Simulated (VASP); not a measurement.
Input:

```yaml
crystal:
  lattice:
    - [3.81766, 0.00000, 0.00000]
    - [-1.90883, 3.30619, 0.00000]
    - [0.00000, 0.00000, 6.34140]
  atoms:
    - { symbol: V, position: [0.00000, 0.00000, 0.00000] }
    - { symbol: Br, position: [0.33333, 0.66667, 0.23077] }
    - { symbol: Br, position: [0.66667, 0.33333, 0.76923] }
```

All values below come from r2SCAN meta-GGA, VASP's PBE PAW potentials (set 64) (plane waves; VASP). Settings: 400 eV cut-off, 6×6×3 Γ-centred mesh, Gaussian smearing of 0.050 eV, potentials V_sv Br.

The run has a spin-polarised start. With one V per cell, the order is ferromagnetic. Other spin orders were not tried in this run.

Task: Predict the cell moment, energy per atom (σ→0).

Result: 
```
Property                        Result
---------------------  ---------------
cell moment                    3.00 μB
energy per atom (σ→0)  -14.835 eV/atom
```

Task: Give the moment on each site (PAW-sphere projection).

Result: 
| site | moment (μB) |
|---|---|
| V1 | 2.69 |
| Br2 | -0.02 |
| Br3 | -0.02 |

Total energies compare only between runs with the same potentials, cut-off and functional.

The structure comes from a computed database's VBr2 entry (P-3m1); how it stands against other phases isn't given here. It was relaxed first. The start is the result of an earlier pass.
